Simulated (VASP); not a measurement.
OSZICAR of a VASP run on InP (zinc blende):

File OSZICAR:
```
       N       E                     dE             d eps       ncg     rms          rms(c)
DAV:   1     0.103109110474E+03    0.10311E+03   -0.74592E+03  2947   0.132E+03
DAV:   2    -0.128454596850E+01   -0.10439E+03   -0.10109E+03  3047   0.301E+02
DAV:   3    -0.854802781187E+01   -0.72635E+01   -0.72146E+01  3812   0.860E+01
DAV:   4    -0.873221415739E+01   -0.18419E+00   -0.18408E+00  3407   0.154E+01
DAV:   5    -0.874143432775E+01   -0.92202E-02   -0.92199E-02  4365   0.294E+00    0.573E+00
DAV:   6    -0.833397360303E+01    0.40746E+00   -0.78070E-01  4276   0.162E+01    0.350E+00
DAV:   7    -0.830515436475E+01    0.28819E-01   -0.21421E-01  3881   0.408E+00    0.126E+00
DAV:   8    -0.830534944856E+01   -0.19508E-03   -0.18486E-02  3730   0.199E+00    0.406E-01
DAV:   9    -0.830610162473E+01   -0.75218E-03   -0.24287E-03  3670   0.743E-01    0.203E-01
DAV:  10    -0.830613916492E+01   -0.37540E-04   -0.22578E-04  3825   0.135E-01    0.140E-01
DAV:  11    -0.830618861346E+01   -0.49449E-04   -0.37125E-05  3267   0.488E-02    0.513E-02
DAV:  12    -0.830620410002E+01   -0.15487E-04   -0.46900E-05  3399   0.122E-01    0.224E-02
DAV:  13    -0.830620430712E+01   -0.20710E-06   -0.23205E-06  3442   0.159E-02
   1 F= -.83062043E+01 E0= -.83062043E+01  d E =-.830620E+01
       N       E                     dE             d eps       ncg     rms          rms(c)
DAV:   1    -0.831593493606E+01   -0.97308E-02   -0.15712E+01  3512   0.305E+01    0.136E+00
DAV:   2    -0.837107403840E+01   -0.55139E-01   -0.56748E-01  4183   0.740E+00    0.467E-01
DAV:   3    -0.837071834642E+01    0.35569E-03   -0.47345E-03  3798   0.926E-01    0.359E-01
DAV:   4    -0.837056115478E+01    0.15719E-03   -0.11804E-03  3878   0.524E-01    0.141E-01
DAV:   5    -0.837059490888E+01   -0.33754E-04   -0.18596E-04  3287   0.117E-01    0.458E-02
DAV:   6    -0.837059825819E+01   -0.33493E-05   -0.10861E-05  3995   0.491E-02    0.186E-02
DAV:   7    -0.837059815837E+01    0.99821E-07   -0.15922E-06  2206   0.158E-02
   2 F= -.83705982E+01 E0= -.83705982E+01  d E =-.643939E-01
       N       E                     dE             d eps       ncg     rms          rms(c)
DAV:   1    -0.837061146312E+01   -0.13205E-04   -0.99171E-01  3487   0.718E+00    0.272E-01
DAV:   2    -0.837327780135E+01   -0.26663E-02   -0.27598E-02  4213   0.185E+00    0.828E-02
DAV:   3    -0.837325723604E+01    0.20565E-04   -0.23156E-04  3905   0.199E-01    0.652E-02
DAV:   4    -0.837325018114E+01    0.70549E-05   -0.59469E-05  3646   0.110E-01    0.261E-02
DAV:   5    -0.837325217404E+01   -0.19929E-05   -0.10787E-05  3212   0.282E-02    0.978E-03
DAV:   6    -0.837325234231E+01   -0.16827E-06   -0.33515E-07  1811   0.892E-03
   3 F= -.83732523E+01 E0= -.83732523E+01  d E =-.670480E-01
       N       E                     dE             d eps       ncg     rms          rms(c)
DAV:   1    -0.837369372262E+01   -0.44155E-03   -0.34950E-01  3492   0.424E+00    0.159E-01
DAV:   2    -0.837459131949E+01   -0.89760E-03   -0.92410E-03  4225   0.105E+00    0.448E-02
DAV:   3    -0.837458641683E+01    0.49027E-05   -0.76551E-05  4084   0.103E-01    0.368E-02
DAV:   4    -0.837458457705E+01    0.18398E-05   -0.17234E-05  3603   0.529E-02    0.136E-02
DAV:   5    -0.837458522975E+01   -0.65269E-06   -0.35930E-06  2927   0.162E-02
   4 F= -.83745852E+01 E0= -.83745852E+01  d E =-.133289E-02
       N       E                     dE             d eps       ncg     rms          rms(c)
DAV:   1    -0.837458907883E+01   -0.45018E-05   -0.13092E-02  3517   0.820E-01    0.308E-02
DAV:   2    -0.837462124560E+01   -0.32167E-04   -0.32941E-04  4049   0.192E-01    0.782E-03
DAV:   3    -0.837462130618E+01   -0.60573E-07   -0.37144E-06  3354   0.184E-02
   5 F= -.83746213E+01 E0= -.83746213E+01  d E =-.136896E-02
       N       E                     dE             d eps       ncg     rms          rms(c)
DAV:   1    -0.837462020997E+01    0.10356E-05   -0.19715E-04  3437   0.102E-01    0.520E-03
DAV:   2    -0.837462076069E+01   -0.55072E-06   -0.55180E-06  3017   0.259E-02
   6 F= -.83746208E+01 E0= -.83746208E+01  d E =-.136842E-02
       N       E                     dE             d eps       ncg     rms          rms(c)
DAV:   1    -0.837462913863E+01   -0.89287E-05   -0.65114E-03  3462   0.578E-01    0.211E-02
DAV:   2    -0.837464500381E+01   -0.15865E-04   -0.16238E-04  4079   0.136E-01    0.541E-03
DAV:   3    -0.837464500098E+01    0.28335E-08   -0.16999E-06  2874   0.128E-02
   7 F= -.83746450E+01 E0= -.83746450E+01  d E =-.242403E-04
```

**Question.** Which electronic solver shows in the log?

**Answer.** It is blocked Davidson (ALGO = Normal, or the opening steps of other solvers). The INCAR had ALGO = Normal.

**Question.** Can the final energy be trusted as converged?

**Answer.** The calculation finished and met its thresholds. It stopped with EDIFF = 1E-6, NELM = 100, NSW = 40 and EDIFFG = -0.01 after 7 ionic steps (PBE GGA, plane waves, VASP's PBE PAW potentials (set 64)).

The compound is InP in the zinc blende structure. In the starting cell atoms are displaced from their ideal sites. This run relaxes the ions in a fixed cell.
